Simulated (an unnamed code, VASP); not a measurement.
# SnS2: VASP beside the unnamed code, part 3 of 3

One calculation is typed for both programs; each brings its own data sets. How far apart do they land? The cell is taken from a series of runs on this material, whose earlier steps may have relaxed, scaled, displaced or heated it; both programs get it as it stands.

VASP 6.6.1 and the unnamed code.

So far: VASP: zone-centre phonons, PBE, pair 1; the unnamed code: zone-centre phonons, PBE, pair 1; Side by side; the unnamed code: zone-centre phonons, PBE, pair 2; VASP: zone-centre phonons, PBE, pair 2; Differences.

**8. VASP: zone-centre phonons, PBE, pair 3**

Level of this step: PBE; plane waves and PAW (Sn_d, S) (VASP).

Second derivatives magnify differences that forces hide, and they need a tight electronic threshold.

The input, INCAR:

```
SYSTEM = SnS2
PREC = Accurate
ENCUT = 500
EDIFF = 1E-08
NELM = 120
ISMEAR = 0
SIGMA = 0.01
LREAL = .FALSE.
ALGO = Normal
GGA = PE
NBANDS = 19
LORBIT = 11
LWAVE = .FALSE.
LCHARG = .FALSE.
ISIF = 2
IBRION = 8
LASPH = .TRUE.
GGA_COMPAT = .FALSE.
EFERMI = MIDGAP
NELMDL = -8
KPAR = 2
```

The input, POSCAR:

```
SnS2
1.0
    3.7231240474      0.0000000000      0.0000000000
   -1.8615620237      3.2243200065      0.0000000000
    0.0000000000      0.0000000000     30.0000000000
Sn S
1 2
Direct
    0.3333333333      0.6666666667      0.3333333333
    0.6666666666      0.3333333334      0.3869279009
    0.6666666666      0.3333333334      0.2797387656
```

The input, KPOINTS:

```
Automatic mesh
0
Gamma
9 9 1
0 0 0
```

Potentials, in the order of the species: Sn_d and S (PBE family, release 64).

On the command line:

```bash
> mpirun -np 2 vasp_std
```

Numbers of over 12 decimals in the logs are rounded to 6 here.

Log:

```text
[... set-up lines as in an earlier step ...]
 entering main loop
       N       E                     dE             d eps       ncg     rms          rms(c)
DAV:   1     0.178501887342E+03    0.17850E+03   -0.10190E+04   552   0.990E+02
DAV:   2     0.105634734734E+02   -0.16794E+03   -0.16469E+03   621   0.219E+02
DAV:   3    -0.122246703617E+02   -0.22788E+02   -0.22703E+02   559   0.900E+01
DAV:   4    -0.129322260123E+02   -0.70756E+00   -0.70657E+00   655   0.198E+01
[...]
DAV:  27    -0.122894439668E+02   -0.20132E-07    0.64773E-11   452   0.691E-05    0.294E-05
DAV:  28    -0.122894439794E+02   -0.12597E-07    0.24880E-10   419   0.322E-05    0.390E-05
DAV:  29    -0.122894439866E+02   -0.71482E-08    0.25591E-10   393   0.261E-05
   1 F= -.12289444E+02 E0= -.12289444E+02  d E =0.000000E+00
 Linear response reoptimize wavefunctions to high precision
DAV:   1    -0.122894439885E+02   -0.19527E-08    0.29116E-10   395   0.148E-05
DAV:   2    -0.122894439886E+02   -0.30923E-10    0.28284E-10   315   0.712E-06
 Linear response DOF=           4
 Linear response progress:
[...]
RMM:  11    -0.101509761300E+00   -0.15238E-06    0.29531E-07  3373   0.334E-05    0.153E-05
RMM:  12    -0.101509735313E+00    0.25988E-07    0.15180E-07  3246   0.172E-05    0.342E-06
RMM:  13    -0.101509740406E+00   -0.50930E-08   -0.29204E-08  3368   0.563E-06    0.912E-07
 first order change of Fermi-energy  -0.25714E-04
 force on displaced ion       2 direction 1 :   0.109  -0.000  -0.000
 Linear response progress:
  Degree of freedom:   4/  4
       N       E                     dE             d eps       ncg     rms          rms(c)
RMM:   1    -0.141467265831E+00   -0.14147E+00    0.53595E-03  1019   0.184E+00
RMM:   2    -0.138788140437E+00    0.26791E-02   -0.46657E-03   871   0.370E-01    0.167E-01
RMM:   3    -0.138557603835E+00    0.23054E-03   -0.48022E-04   907   0.121E-01    0.774E-02
RMM:   4    -0.138516204899E+00    0.41399E-04   -0.14445E-04   901   0.620E-02    0.434E-02
[...]
RMM:  15    -0.138542858322E+00   -0.60938E-07    0.22263E-08   926   0.539E-05    0.895E-06
RMM:  16    -0.138542911864E+00   -0.53542E-07   -0.66963E-08   901   0.624E-05    0.514E-06
RMM:  17    -0.138542916219E+00   -0.43547E-08    0.47901E-08   912   0.222E-05    0.229E-06
 first order change of Fermi-energy  -0.69663E+00
 force on displaced ion       2 direction 3 :  -0.000   0.000 -10.630
 Linear response finished
```

Hardware: 2 MPI ranks of Intel Xeon 6975P-C (Granite Rapids), shared host.

Parts of OUTCAR (step 8):

```text
  Total       -2.1997591     -2.1997591     -0.0524409      0.0000000      0.0000000      0.0000000
  in kB       -9.7863064     -9.7863064     -0.2332993      0.0000000      0.0000000      0.0000000
  external PRESSURE =      -6.6019707 kB  Pullay stress =       0.0000000 kB

 POSITION                                       TOTAL-FORCE (eV/Angst)
 -----------------------------------------------------------------------------------
     -0.00000      2.14955     10.00000        -0.000000      0.000000      0.000000
      1.86156      1.07477     11.60784        -0.000000     -0.000000     -0.008248
      1.86156      1.07477      8.39216         0.000000     -0.000000      0.008248
 -----------------------------------------------------------------------------------
    total drift:                                0.000001     -0.000000      0.000001

[... 2 further parts left out ...]
```

**9. The unnamed code: zone-centre phonons, PBE, pair 3**

The same cell, functional and mesh now go to the unnamed code, which takes its cutoff from its data sets.

The cell is taken from a series of runs on this material, whose earlier steps may have relaxed, scaled, displaced or heated it; both programs get it as it stands.

The input, input.yaml:

```yaml
crystal:
  lattice:
    - [3.7231240474, 0.0, 0.0]
    - [-1.8615620237, 3.2243200065, 0.0]
    - [0.0, 0.0, 30.0]
  atoms:
    - { symbol: Sn, position: [0.3333333333, 0.6666666667, 0.3333333333] }
    - { symbol: S, position: [0.6666666667, 0.3333333333, 0.386927901] }
    - { symbol: S, position: [0.6666666667, 0.3333333333, 0.2797387657] }
  periodic: [true, true, false]
kpoints:
  mp_grid: { grid: [9, 9, 1] }
hamiltonian:
  xc: pbe
  pseudopotentials: { kind: paw, paw: { folder: soft_1 } }
scf:
  occupations: { method: fixed }
output:
  eigenvalues: true
phonons:
  method: dfpt
```

On the command line:

```bash
> dft run input.yaml --threads 4 --pin off --max-ram 16384MiB --backend cpu --events-out ev --progress --plain --runs-dir out
```

Log:

```text
[...]
Crystal: 3 atoms, lattice volume = 360.136 Å³
Basis set: ecut = 420 eV, 7085 PW (Γ), exchange–correlation on 50×50×432 points (8 copies of the dense FFT grid, shifted against one another)
Bands: 17, of which v1, the nominal top of the filled ones, is band 13 counted from 1 (12 counted from 0)
Symmetry: 12 space group operations
k-points: 25 of 81 (irreducible under 2 space group operations, time reversal used)
[...]
k-point 2: bands = [... 9 lower, -8.4728, -8.0691, -7.1713, -6.8702, -4.9643, -2.8554, -1.1958, -1.1736]
  k-point 24: bands = [... 9 lower, -9.5814, -9.5561, -7.7459, -6.7579, -4.9104, -2.8874, -1.2495, -0.5445]
[...]
ASR residual: 2.382e-4 → 0.000e0 eV/Å²; symmetrization residual: 7.892e-6 eV/Å²
  ASR residual per site (eV/Å²): 2.38e-4 1.42e-4 1.42e-4
  Γ frequencies (cm⁻¹): -138.60 -138.60 0.00 0.00 0.00 167.53 167.53 311.51 342.80
[...]
[key lines of the parts left out:]
SCF converged after 9 iterations
Free energy (F): -7828.635343 eV
Fermi energy:    -6.547307 eV
```

Elapsed: 29 s, on 4 threads of Arm Neoverse V1, shared host; peak memory 1 GiB.

**10. Comparison**

Both answers:

| quantity | unnamed code | VASP | difference |
| --- | --- | --- | --- |
| optical mode 1 to 2 (imaginary, printed as negative) (cm⁻¹) | -138.6 | -140.8 | +2.2 |
| optical mode 3 to 4 (cm⁻¹) | 167.5 | 166.3 | +0.72 % |
| optical mode 5 (cm⁻¹) | 311.5 | 311.4 | +0.02 % |
| optical mode 6 (cm⁻¹) | 342.8 | 342.4 | +0.12 % |

Modes are paired by rising frequency, not by their patterns, so a pair may set unlike modes beside each other; they are those without the splitting of longitudinal modes. Where the cell holds vacuum, a pressure given here is an average over it and none of the material.

**11. Results**

```
r.m.s. difference of the optical zone-centre modes, each program's sorted by frequency (zone-centre phonons, PBE, pair 1) : 1.2 cm⁻¹
difference in optical mode 3 (zone-centre phonons, PBE, pair 1)                                                           : +0.5 %
r.m.s. difference of the optical zone-centre modes, each program's sorted by frequency (zone-centre phonons, PBE, pair 2) : 1.2 cm⁻¹
difference in optical mode 4 (zone-centre phonons, PBE, pair 2)                                                           : +0.7 %
r.m.s. difference of the optical zone-centre modes, each program's sorted by frequency (zone-centre phonons, PBE, pair 3) : 1.4 cm⁻¹
difference in optical mode 3 to 4 (zone-centre phonons, PBE, pair 3)                                                      : +0.7 %
```

In words: The r.m.s. difference of the optical zone-centre modes, each program's sorted by frequency is 1.2 cm⁻¹ (zone-centre phonons, PBE, pair 1). Among the rows given in per cent, the largest difference of the zone-centre phonons, PBE, pair 1 pair is in optical mode 3, +0.5 %. Among the rows given in per cent, the largest difference of the zone-centre phonons, PBE, pair 2 pair is in optical mode 4, +0.7 %. Among the rows given in per cent, the largest difference of the zone-centre phonons, PBE, pair 3 pair is in optical mode 3 to 4, +0.7 %. 1 further pair of this series is not shown here. How closely two codes agree says nothing of how well the functional describes the real material.

[Lines on the potential files, build, host, timing and source positions are cut from VASP's logs without a mark.]

[Logs are printed without paths, hosts, clocks, repeated set-up lines and the standing remarks that a program may print on its own settings, such as how far it seeks lower states.]

[Hosts, paths, dates, database ids (printed as entryN), source tags and the programs' standing remarks are cut or masked in the printed files.]

[VASP runs that did not converge can be left out without a line of their own.]
